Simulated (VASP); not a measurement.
OSZICAR of a VASP run on CuCl:

OSZICAR:
```
       N       E                     dE             d eps       ncg     rms          rms(c)
DAV:   1    -0.511124260894E+02   -0.51112E+02   -0.27143E-05  2386   0.128E-01    0.140E-02
DAV:   2    -0.511124244105E+02    0.16789E-05   -0.24226E-05  2016   0.149E-01    0.814E-03
DAV:   3    -0.511124238864E+02    0.52413E-06   -0.46753E-06  1434   0.643E-02    0.467E-03
DAV:   4    -0.511124238800E+02    0.63428E-08   -0.16029E-06  1072   0.243E-02
   1 F= -.51112424E+02 E0= -.51112424E+02  d E =-.558185E-16
```

Problem. Which electronic solver shows in the log?

Solution. It is blocked Davidson (ALGO = Normal, or the opening steps of other solvers). The INCAR had ALGO = Normal.

Problem. Can the final energy be trusted as converged?

Solution. The calculation finished and met its thresholds. It stopped with EDIFF = 1E-6, NELM = 100 (PBE GGA, plane waves, VASP's PBE PAW potentials (set 64)).

The cell is a thin slab with vacuum, built from CuCl (zinc blende): (110) face.
